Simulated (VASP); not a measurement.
Input:

```cif
data_C4Be8
_chemical_formula_sum 'Be8 C4'
_space_group_name_H-M_alt 'Fm-3m'
_space_group_IT_number 225
_space_group_name_Hall '-F 4 2 3'
_cell_length_a 4.31705
_cell_length_b 4.31705
_cell_length_c 4.31705
_cell_angle_alpha 90.000
_cell_angle_beta 90.000
_cell_angle_gamma 90.000
loop_
_atom_site_label
_atom_site_type_symbol
_atom_site_symmetry_multiplicity
_atom_site_Wyckoff_symbol
_atom_site_fract_x
_atom_site_fract_y
_atom_site_fract_z
_atom_site_occupancy
Be1 Be 8 c 0.25000 0.25000 0.25000 1
C1 C 4 a 0.00000 0.00000 0.00000 1
```
(The calculation used a cell of 3 atoms; values per cell refer to that cell.)

These are PBEsol GGA, VASP's PBE PAW potentials (set 64) (plane waves; VASP 6.6.1) values and carry that method's errors. Run with 600 eV cut-off, 8×8×8 Γ-centred mesh, Gaussian smearing of 0.050 eV, potentials Be C.

Each relaxation starts from this cell; other phases were not tried. The starting cell is not relaxed at this level: it is slightly stretched, at a pressure of -0.34 GPa, so the volume changes below include the release of that stretch.

Q: The cell is relaxed at 1 GPa. What happens?

A: The volume per atom goes from 6.70 to 6.66 Å³ (-0.7 %), and the cell becomes a = 4.3076 Å, b = 4.3076 Å, c = 4.3076 Å, α = 90.00°, β = 90.00°, γ = 90.00°, space group Fm-3m. The gap on the mesh goes from 1.06 to 1.07 eV.

Q: The cell is relaxed at 15 GPa. What happens?

A: The volume per atom goes from 6.70 to 6.27 Å³ (-6.5 %), and the cell becomes a = 4.2216 Å, b = 4.2216 Å, c = 4.2216 Å, α = 90.00°, β = 90.00°, γ = 90.00°, space group Fm-3m. The gap on the mesh goes from 1.06 to 1.09 eV.

Failed runs are left out, and for metals the shear rows, which the mesh's noise covers.

The compound is Be2C in the antifluorite structure.
